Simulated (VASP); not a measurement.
Given:

```
CELL_PARAMETERS angstrom
      0.00000     2.71867     2.71867
      2.71867     0.00000     2.71867
      2.71867     2.71867     0.00000
ATOMIC_POSITIONS crystal
  Sr 0.00000 0.00000 0.00000
```

Calculation: PBEsol GGA, VASP's PBE PAW potentials (set 64) (plane waves; VASP 6.6.1). Numerical set-up: 500 eV cut-off, 8×8×8 Γ-centred mesh, Gaussian smearing of 0.050 eV, potentials Sr_sv.

Energy and stress use the plane-wave basis of the starting cell.

The ions, cell shape and volume at an external pressure of 10.0 GPa are relaxed. Give the cell that the relaxation ends in.

```
CELL_PARAMETERS angstrom
      0.00000     2.57330     2.57330
      2.57330     0.00000     2.57330
      2.57330     2.57330     0.00000
ATOMIC_POSITIONS crystal
  Sr 0.00000 0.00000 0.00000
```
Space group Fm-3m (225), at a tolerance of 0.03 Å.

How do energy and volume change from the first to the last step?

The energy (σ→0) changes by +283.2 meV/atom and the volume by -15.2 %, in 3 ionic steps.

The compound is Sr in the fcc structure. This run relaxes it under an external pressure of 10 GPa. Symmetry was kept, so distortions that lower it aren't found.
